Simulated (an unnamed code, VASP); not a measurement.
# W2C: VASP beside the unnamed code

One calculation is typed for both programs; each brings its own data sets. How far apart do they land? The cell is taken from a series of runs on this material, whose earlier steps may have relaxed, scaled, displaced or heated it; both programs get it as it stands.

Calculated with the unnamed code; plane waves, with VASP 6.6.1 beside it; PBE.

### 1. Starting point

The cell holds 3 atoms: 1 C and 2 W. Cell: a = 2.874 Å, b = 2.917 Å, c = 28.600 Å, α = 90.0°, β = 90.0°, γ = 119.5°. Vacuum lies along c.

Coordinates:

```
C W
1.0
     2.87393    0.00000    0.00000
    -1.43696    2.53867    0.00000
     0.00000    0.00000   28.60000
C W
1 2
Direct
  0.00000 0.00000 0.34965
  0.32917 0.65835 0.39507
  0.67083 0.34165 0.30423
```

### 2. VASP: zone-centre phonons, PBE

Second derivatives magnify differences that forces hide, and they need a tight electronic threshold.

Lines of VASP's logs that name or quote its potential files are left out.

INCAR

```
SYSTEM = W2C
PREC = Accurate
ENCUT = 600
EDIFF = 1E-08
NELM = 120
ISMEAR = 1
SIGMA = 0.2
LREAL = .FALSE.
ALGO = Normal
GGA = PE
NBANDS = 14
LASPH = .TRUE.
LORBIT = 11
LWAVE = .FALSE.
LCHARG = .FALSE.
ISIF = 2
IBRION = 8
GGA_COMPAT = .FALSE.
NELMDL = -8
KPAR = 2
```

POSCAR

```
W2C
1.0
    2.8739283236      0.0000000000      0.0000000000
   -1.4369641618      2.5386728357      0.0000000000
    0.0000000000      0.0000000000     28.6000000000
C W
1 2
Direct
    0.0000000000      0.0000000000      0.3496503497
    0.3291736626      0.6583473252      0.3950718995
    0.6708263374      0.3416526748      0.3042287999
```

KPOINTS

```
Automatic mesh
0
Gamma
18 18 1
0 0 0
```

Potentials, in the order of the species: C and W (PBE family, release 64).

On the command line:

```bash
> mpirun -np 2 vasp_std
```

Numbers of over 12 decimals in the logs are rounded to 6 here.

Output:

```text
[banner, memory and clock lines left out]
running    2 mpi-ranks, on    1 nodes
 distrk:  each k-point on    1 cores,    2 groups
 distr:  one band on    1 cores,    1 groups

 POSCAR found type information on POSCAR C W
 POSCAR found :  2 types and       3 ions
 LDA part: xc-table for (Slater+PW92), standard interpolation
 POSCAR, INCAR and KPOINTS ok, starting setup
 FFT: planning ... GRIDC
 FFT: planning ... GRID_SOFT
 FFT: planning ... GRID
 WAVECAR not read
 entering main loop
       N       E                     dE             d eps       ncg     rms          rms(c)
DAV:   1     0.106843763253E+03    0.10684E+03   -0.55406E+03  2548   0.913E+02
DAV:   2    -0.228354548555E+02   -0.12968E+03   -0.12262E+03  4530   0.180E+02
DAV:   3    -0.362653506585E+02   -0.13430E+02   -0.12967E+02  3532   0.677E+01
DAV:   4    -0.367486139526E+02   -0.48326E+00   -0.47668E+00  3724   0.150E+01
DAV:   5    -0.367626574792E+02   -0.14044E-01   -0.14012E-01  3648   0.219E+00
DAV:   6    -0.367632437142E+02   -0.58623E-03   -0.58616E-03  3976   0.388E-01
DAV:   7    -0.367632525401E+02   -0.88259E-05   -0.88253E-05  3734   0.403E-02
DAV:   8    -0.367632527678E+02   -0.22774E-06   -0.22788E-06  3994   0.494E-03    0.364E+01
DAV:   9    -0.324209432910E+02    0.43423E+01   -0.19801E+01  3298   0.266E+01    0.129E+01
DAV:  10    -0.321640097084E+02    0.25693E+00   -0.19004E+00  2740   0.992E+00    0.644E+00
DAV:  11    -0.321226691385E+02    0.41341E-01   -0.22356E-01  3514   0.350E+00    0.778E-01
DAV:  12    -0.321140297520E+02    0.86394E-02   -0.33047E-02  3454   0.108E+00    0.253E-01
DAV:  13    -0.321131237244E+02    0.90603E-03   -0.48110E-03  3540   0.480E-01    0.931E-02
DAV:  14    -0.321130420658E+02    0.81659E-04   -0.16931E-04  3738   0.107E-01    0.596E-02
[...]
DAV:  21    -0.321133071359E+02   -0.10887E-04   -0.82115E-07  3358   0.259E-03    0.747E-04
DAV:  22    -0.321133141704E+02   -0.70345E-05   -0.22527E-07  3120   0.114E-03    0.698E-04
DAV:  23    -0.321133173553E+02   -0.31849E-05   -0.91397E-08  2930   0.778E-04    0.172E-04
DAV:  24    -0.321133186592E+02   -0.13039E-05   -0.36343E-08  2948   0.537E-04    0.119E-04
DAV:  25    -0.321133188109E+02   -0.15167E-06   -0.17578E-09  2646   0.166E-04    0.671E-05
DAV:  26    -0.321133189498E+02   -0.13896E-06   -0.22704E-09  2390   0.130E-04    0.193E-05
DAV:  27    -0.321133189990E+02   -0.49138E-07   -0.11215E-09  2324   0.886E-05    0.234E-05
DAV:  28    -0.321133190050E+02   -0.59872E-08   -0.11568E-10  2276   0.370E-05
   1 F= -.32113319E+02 E0= -.32113628E+02  d E =0.926110E-03
 Linear response reoptimize wavefunctions to high precision
DAV:   1    -0.321133190081E+02   -0.30877E-08   -0.50636E-11  2288   0.266E-05
DAV:   2    -0.321133190081E+02   -0.90949E-11    0.92950E-12  2132   0.147E-05
 Linear response DOF=           6
 Linear response progress:
  Degree of freedom:   1/  6
       N       E                     dE             d eps       ncg     rms          rms(c)
RMM:   1    -0.119222463551E+00   -0.11922E+00    0.72844E-02  6264   0.204E+00
RMM:   2    -0.117679783038E+00    0.15427E-02   -0.45991E-03  4095   0.532E-01    0.261E-01
RMM:   3    -0.117989469082E+00   -0.30969E-03   -0.83549E-04  4023   0.178E-01    0.140E-01
RMM:   4    -0.119056867001E+00   -0.10674E-02   -0.75036E-04  3926   0.155E-01    0.229E-02
RMM:   5    -0.118893020888E+00    0.16385E-03   -0.36017E-05  4193   0.407E-02    0.221E-03
RMM:   6    -0.118913782081E+00   -0.20761E-04   -0.25108E-06  4557   0.805E-03    0.117E-03
RMM:   7    -0.118899476744E+00    0.14305E-04   -0.14126E-07  4184   0.289E-03    0.435E-04
RMM:   8    -0.118905521337E+00   -0.60446E-05   -0.57567E-09  4297   0.108E-03    0.119E-04
RMM:   9    -0.118904488890E+00    0.10324E-05    0.64930E-09  4519   0.334E-04    0.155E-05
RMM:  10    -0.118904530236E+00   -0.41346E-07    0.10512E-08  4779   0.861E-05    0.699E-06
RMM:  11    -0.118904511518E+00    0.18718E-07    0.12959E-09  4572   0.313E-05    0.295E-06
RMM:  12    -0.118904520274E+00   -0.87559E-08    0.15666E-09  4776   0.129E-05    0.132E-06
 first order change of Fermi-energy   0.10883E-02
 force on displaced ion       1 direction 1 : -15.329   0.000   0.000
 Linear response progress:
  Degree of freedom:   2/  6
       N       E                     dE             d eps       ncg     rms          rms(c)
RMM:   1    -0.119332759655E+00   -0.11933E+00    0.80329E-02  6272   0.206E+00
RMM:   2    -0.118018676845E+00    0.13141E-02   -0.48900E-03  4100   0.552E-01    0.268E-01
RMM:   3    -0.118300171793E+00   -0.28149E-03   -0.91058E-04  4011   0.185E-01    0.144E-01
RMM:   4    -0.119374222626E+00   -0.10741E-02   -0.81904E-04  3964   0.160E-01    0.281E-02
RMM:   5    -0.119330340719E+00    0.43882E-04   -0.51321E-05  4302   0.416E-02    0.231E-02
RMM:   6    -0.119190836252E+00    0.13950E-03   -0.15880E-05  3988   0.232E-02    0.215E-03
RMM:   7    -0.119204529243E+00   -0.13693E-04   -0.68240E-07  4366   0.496E-03    0.788E-04
RMM:   8    -0.119201083288E+00    0.34460E-05   -0.45278E-08  4424   0.122E-03    0.191E-04
RMM:   9    -0.119201276566E+00   -0.19328E-06   -0.14241E-08  4676   0.306E-04    0.906E-05
RMM:  10    -0.119201410453E+00   -0.13389E-06   -0.19680E-08  4564   0.989E-05    0.203E-05
RMM:  11    -0.119201532721E+00   -0.12227E-06   -0.18245E-08  4681   0.390E-05    0.738E-06
[...]
RMM:  15    -0.119201532390E+00   -0.41498E-08   -0.37891E-09  4042   0.107E-05    0.617E-07
 first order change of Fermi-energy   0.25330E-02
 force on displaced ion       1 direction 2 :   0.000 -15.761   0.150
 Linear response progress:
  Degree of freedom:   3/  6
       N       E                     dE             d eps       ncg     rms          rms(c)
RMM:   1    -0.141388732263E+00   -0.14139E+00    0.18891E-01  6210   0.223E+00
RMM:   2    -0.145231980207E+00   -0.38432E-02   -0.51569E-03  4139   0.567E-01    0.599E-01
RMM:   3    -0.146001118705E+00   -0.76914E-03   -0.29595E-03  4182   0.305E-01    0.452E-01
RMM:   4    -0.149123092626E+00   -0.31220E-02   -0.54982E-03  4879   0.325E-01    0.266E-01
RMM:   5    -0.146020731928E+00    0.31024E-02   -0.23651E-03  4270   0.241E-01    0.255E-02
RMM:   6    -0.145813057633E+00    0.20767E-03   -0.10290E-04  4194   0.555E-02    0.116E-02
RMM:   7    -0.145793930482E+00    0.19127E-04   -0.50625E-06  4552   0.116E-02    0.296E-03
RMM:   8    -0.145781045121E+00    0.12885E-04   -0.36737E-07  4427   0.308E-03    0.104E-03
RMM:   9    -0.145779297261E+00    0.17479E-05   -0.77628E-08  4535   0.858E-04    0.223E-04
RMM:  10    -0.145779880904E+00   -0.58364E-06   -0.51743E-08  4352   0.372E-04    0.118E-04
RMM:  11    -0.145779940226E+00   -0.59322E-07   -0.22822E-08  4472   0.259E-04    0.626E-05
RMM:  12    -0.145779789025E+00    0.15120E-06    0.97493E-09  4601   0.186E-04    0.311E-05
RMM:  13    -0.145779774130E+00    0.14894E-07   -0.23138E-08  4701   0.116E-04    0.216E-05
RMM:  14    -0.145779855634E+00   -0.81504E-07    0.73918E-09  4579   0.477E-05    0.747E-06
RMM:  15    -0.145779847774E+00    0.78597E-08    0.64281E-09  4674   0.596E-05    0.565E-06
 first order change of Fermi-energy   0.79599E-03
 force on displaced ion       1 direction 3 :   0.000   0.150 -22.007
 Linear response progress:
  Degree of freedom:   4/  6
       N       E                     dE             d eps       ncg     rms          rms(c)
RMM:   1    -0.110591067469E+00   -0.11059E+00   -0.98992E-02  8095   0.195E+00
RMM:   2    -0.108395278823E+00    0.21958E-02   -0.33679E-03  7047   0.368E-01    0.200E-01
RMM:   3    -0.107387265975E+00    0.10080E-02   -0.52663E-04  7381   0.130E-01    0.119E-01
RMM:   4    -0.106823967073E+00    0.56330E-03   -0.58289E-04  7307   0.145E-01    0.185E-02
RMM:   5    -0.106845700438E+00   -0.21733E-04   -0.13573E-05  8190   0.198E-02    0.416E-03
RMM:   6    -0.106847000764E+00   -0.13003E-05   -0.17691E-06  7979   0.611E-03    0.294E-03
RMM:   7    -0.106846796541E+00    0.20422E-06   -0.36194E-07  7733   0.279E-03    0.696E-04
RMM:   8    -0.106844539257E+00    0.22573E-05   -0.34724E-08  8039   0.919E-04    0.149E-04
RMM:   9    -0.106844030104E+00    0.50915E-06    0.11416E-09  8484   0.263E-04    0.548E-05
RMM:  10    -0.106843937920E+00    0.92184E-07    0.27819E-09  7969   0.109E-04    0.208E-05
RMM:  11    -0.106843955330E+00   -0.17410E-07   -0.16225E-09  8477   0.347E-05    0.816E-06
RMM:  12    -0.106843969530E+00   -0.14200E-07    0.50187E-09  7894   0.202E-05    0.156E-06
RMM:  13    -0.106843974556E+00   -0.50260E-08    0.17415E-09  8448   0.107E-05    0.683E-07
 first order change of Fermi-energy  -0.12115E-02
 force on displaced ion       2 direction 1 :  -6.576   0.021  -0.001
 Linear response progress:
  Degree of freedom:   5/  6
       N       E                     dE             d eps       ncg     rms          rms(c)
RMM:   1    -0.110714714305E+00   -0.11071E+00   -0.98953E-02  4499   0.194E+00
RMM:   2    -0.108547673355E+00    0.21670E-02   -0.34264E-03  3922   0.371E-01    0.202E-01
RMM:   3    -0.107582484933E+00    0.96519E-03   -0.51812E-04  4104   0.129E-01    0.121E-01
RMM:   4    -0.107052846662E+00    0.52964E-03   -0.56495E-04  4029   0.143E-01    0.198E-02
RMM:   5    -0.107079744994E+00   -0.26898E-04   -0.31577E-05  4481   0.280E-02    0.193E-02
RMM:   6    -0.107072960279E+00    0.67847E-05   -0.10733E-05  4299   0.157E-02    0.240E-03
RMM:   7    -0.107074228322E+00   -0.12680E-05   -0.54930E-07  4464   0.358E-03    0.719E-04
RMM:   8    -0.107072183178E+00    0.20451E-05   -0.34382E-08  4460   0.949E-04    0.229E-04
RMM:   9    -0.107071401734E+00    0.78144E-06   -0.89977E-09  4484   0.342E-04    0.823E-05
RMM:  10    -0.107071201269E+00    0.20046E-06   -0.46335E-09  4553   0.139E-04    0.200E-05
RMM:  11    -0.107071228580E+00   -0.27311E-07   -0.59841E-09  4746   0.480E-05    0.107E-05
RMM:  12    -0.107071255293E+00   -0.26713E-07   -0.81456E-09  4467   0.324E-05    0.387E-06
RMM:  13    -0.107071263299E+00   -0.80060E-08    0.19063E-09  4692   0.219E-05    0.255E-06
 first order change of Fermi-energy  -0.13182E+00
 force on displaced ion       2 direction 2 :  -0.000  -6.686  -0.032
 Linear response progress:
  Degree of freedom:   6/  6
       N       E                     dE             d eps       ncg     rms          rms(c)
RMM:   1    -0.160136532580E+00   -0.16014E+00   -0.10309E-01  4465   0.192E+00
RMM:   2    -0.157064618141E+00    0.30719E-02   -0.40692E-03  3995   0.403E-01    0.521E-01
RMM:   3    -0.156759436216E+00    0.30518E-03   -0.60037E-04  4314   0.135E-01    0.299E-01
RMM:   4    -0.156885512857E+00   -0.12608E-03   -0.36764E-04  4274   0.125E-01    0.930E-02
RMM:   5    -0.156844317552E+00    0.41195E-04   -0.19465E-04  4302   0.676E-02    0.393E-02
RMM:   6    -0.156787075144E+00    0.57242E-04   -0.37248E-05  4037   0.310E-02    0.818E-03
RMM:   7    -0.156762806953E+00    0.24268E-04   -0.40030E-06  4343   0.124E-02    0.207E-03
RMM:   8    -0.156762455144E+00    0.35181E-06   -0.24860E-07  4532   0.251E-03    0.113E-03
RMM:   9    -0.156761398417E+00    0.10567E-05   -0.36810E-08  4278   0.106E-03    0.324E-04
RMM:  10    -0.156761750460E+00   -0.35204E-06   -0.12192E-08  4458   0.506E-04    0.132E-04
RMM:  11    -0.156762564599E+00   -0.81414E-06   -0.44675E-09  4488   0.291E-04    0.735E-05
RMM:  12    -0.156763334139E+00   -0.76954E-06   -0.18766E-08  4582   0.178E-04    0.556E-05
RMM:  13    -0.156763986628E+00   -0.65249E-06   -0.37828E-08  4651   0.156E-04    0.266E-05
RMM:  14    -0.156764108105E+00   -0.12148E-06   -0.42706E-08  4693   0.769E-05    0.109E-05
RMM:  15    -0.156764148955E+00   -0.40851E-07   -0.69968E-08  4663   0.416E-05    0.659E-06
RMM:  16    -0.156764153815E+00   -0.48593E-08   -0.27169E-08  4687   0.388E-05    0.430E-06
 first order change of Fermi-energy   0.20380E+00
 force on displaced ion       2 direction 3 :  -0.000  -0.018 -12.254
 Linear response finished
```

Parts of OUTCAR (step 2):

```text
ion  position               nearest neighbor table
   1  0.000  0.000  0.350-   3 2.12   2 2.12   3 2.12   3 2.12   2 2.12   2 2.12
   2  0.329  0.658  0.395-   1 2.12   1 2.12   1 2.12   3 3.08   3 3.08   3 3.12
   3  0.671  0.342  0.304-   1 2.12   1 2.12   1 2.12   2 3.08   2 3.08   2 3.12

  LATTYP: Found a base centered orthorhombic cell.
 ALAT       =     2.8739283236
 B/A-ratio  =     1.7666918238
 C/A-ratio  =     9.9515355916

 Subroutine GETGRP returns: Found  4 space group operations
 (whereof  2 operations were pure point group operations)

The static configuration has the point symmetry C_1h.
 The point group associated with its full space group is C_2h.

 Found     91 irreducible k-points:

   k-points           NKPTS =     91   k-points in BZ     NKDIM =     91   number of bands    NBANDS=     14

   dimension x,y,z NGX =    24 NGY =   24 NGZ =  240
   dimension x,y,z NGXF=    48 NGYF=   48 NGZF=  480

   ENCUT  =  600.0 eV  44.10 Ry    6.64 a.u.   5.74  5.83 57.12*2*pi/ulx,y,z

   NELECT =      16.0000    total number of electrons

 k-points in reciprocal lattice and weights: Automatic mesh
   0.00000000  0.00000000  0.00000000       0.003
   0.05555556  0.00000000  0.00000000       0.012
   0.11111111  0.00000000  0.00000000       0.012
   0.16666667  0.00000000  0.00000000       0.012
   0.22222222  0.00000000  0.00000000       0.012
   0.27777778  0.00000000  0.00000000       0.012
   0.33333333  0.00000000  0.00000000       0.012
   0.38888889  0.00000000  0.00000000       0.012
   0.44444444  0.00000000  0.00000000       0.012
[...]
0.11111111  0.44444444  0.00000000       0.006
   0.00000000  0.50000000  0.00000000       0.003

 average (electrostatic) potential at core
       1 -58.3675       2 -48.7673       3 -48.7673

  Total       -0.4431202     -1.8065875     -0.0919070      0.0000000     -0.0001191      0.0000000
  in kB       -3.4023851    -13.8714188     -0.7056842      0.0000000     -0.0009144      0.0000000
  external PRESSURE =      -5.9931627 kB  Pullay stress =       0.0000000 kB

  energy-cutoff  :      600.00
  volume of cell :      208.66
      direct lattice vectors                 reciprocal lattice vectors
     2.873928324  0.000000000  0.000000000     0.347955790  0.196953303  0.000000000
    -1.436964162  2.538672836  0.000000000     0.000000000  0.393906606  0.000000000
     0.000000000  0.000000000 28.600000000     0.000000000  0.000000000  0.034965035

 POSITION                                       TOTAL-FORCE (eV/Angst)
 -----------------------------------------------------------------------------------
      0.00000      0.00000     10.00000         0.000000      0.000000      0.000000
      0.00000      1.67133     11.29906         0.000000      0.000011     -0.026288
      1.43696      0.86734      8.70094         0.000000     -0.000011      0.026288
 -----------------------------------------------------------------------------------
    total drift:                               -0.000000      0.000001      0.000005

 Eigenvectors and eigenvalues of the dynamical matrix
 ----------------------------------------------------

   1 f  =   21.506054 THz   135.126520 2PiTHz  717.364731 cm-1    88.941851 meV
             X         Y         Z           dx          dy          dz
      0.000000  0.000000 10.000000    -0.000000   -0.023656    0.983770
      0.000000  1.671328 11.299056     0.000000    0.002972   -0.125738
      1.436964  0.867344  8.700944     0.000000    0.002972   -0.125738

   2 f  =   18.195957 THz   114.328569 2PiTHz  606.951792 cm-1    75.252397 meV
             X         Y         Z           dx          dy          dz
      0.000000  0.000000 10.000000     0.000000   -0.983784   -0.023655
      0.000000  1.671328 11.299056    -0.000000    0.125682    0.002976
      1.436964  0.867344  8.700944    -0.000000    0.125682    0.002976

   3 f  =   17.947309 THz   112.766265 2PiTHz  598.657774 cm-1    74.224071 meV
             X         Y         Z           dx          dy          dz
      0.000000  0.000000 10.000000     0.984063    0.000000    0.000000
      0.000000  1.671328 11.299056    -0.125740   -0.000000    0.000000
      1.436964  0.867344  8.700944    -0.125740   -0.000000    0.000000

   4 f  =    4.236969 THz    26.621664 2PiTHz  141.330086 cm-1    17.522690 meV
             X         Y         Z           dx          dy          dz
      0.000000  0.000000 10.000000    -0.000000   -0.000000   -0.000000
      0.000000  1.671328 11.299056     0.000000    0.010901    0.707023
      1.436964  0.867344  8.700944    -0.000000   -0.010901   -0.707023

   5 f  =    2.703029 THz    16.983629 2PiTHz   90.163326 cm-1    11.178823 meV
             X         Y         Z           dx          dy          dz
      0.000000  0.000000 10.000000    -0.000000   -0.000000   -0.000000
      0.000000  1.671328 11.299056     0.000000   -0.707023    0.010901
      1.436964  0.867344  8.700944    -0.000000    0.707023   -0.010901

   6 f  =    2.701475 THz    16.973871 2PiTHz   90.111521 cm-1    11.172400 meV
             X         Y         Z           dx          dy          dz
      0.000000  0.000000 10.000000     0.000000   -0.000000   -0.000000
      0.000000  1.671328 11.299056    -0.707107   -0.000000    0.000000
      1.436964  0.867344  8.700944     0.707107    0.000000   -0.000000

   7 f/i=    0.000565 THz     0.003549 2PiTHz    0.018843 cm-1     0.002336 meV
             X         Y         Z           dx          dy          dz
      0.000000  0.000000 10.000000     0.177823   -0.000000    0.000000
      0.000000  1.671328 11.299056     0.695837   -0.000000    0.000000
      1.436964  0.867344  8.700944     0.695837   -0.000000    0.000000

   8 f/i=    0.000621 THz     0.003905 2PiTHz    0.020728 cm-1     0.002570 meV
             X         Y         Z           dx          dy          dz
      0.000000  0.000000 10.000000     0.000000    0.091996   -0.152206
      0.000000  1.671328 11.299056     0.000000    0.359831   -0.595573
      1.436964  0.867344  8.700944     0.000000    0.359831   -0.595573

   9 f/i=    0.002194 THz     0.013787 2PiTHz    0.073193 cm-1     0.009075 meV
             X         Y         Z           dx          dy          dz
      0.000000  0.000000 10.000000     0.000000    0.152139    0.092040
      0.000000  1.671328 11.299056     0.000000    0.595581    0.359825
      1.436964  0.867344  8.700944     0.000000    0.595581    0.359825

 ELASTIC MODULI CONTR FROM IONIC RELAXATION (kBar)
 Direction    XX          YY          ZZ          XY          YZ          ZX
 --------------------------------------------------------------------------------
 XX        -701.6657   -476.4984   -459.1197     -0.0000     65.2473      0.0000
 YY        -476.4984   -651.8085   -440.7537      0.0000    -73.0073     -0.0000
 ZZ        -459.1197   -440.7537   -351.0900     -0.0000     -3.4039      0.0000
 XY          -0.0000      0.0000     -0.0000    -50.8005      0.0000     65.3677
 YZ          65.2473    -73.0073     -3.4039      0.0000    -48.0000     -0.0000
 ZX           0.0000     -0.0000      0.0000     65.3677     -0.0000    -84.1120
 --------------------------------------------------------------------------------
```

(Continued in part 2 of 2.)

[Lines on the potential files, build, host, timing and source positions are cut from VASP's logs without a mark.]

[Logs are printed without paths, hosts, clocks, repeated set-up lines and the standing remarks that a program may print on its own settings, such as how far it seeks lower states.]

[Hosts, paths, dates, database ids (printed as entryN), source tags and the programs' standing remarks are cut or masked in the printed files.]

[VASP runs that did not converge can be left out without a line of their own.]
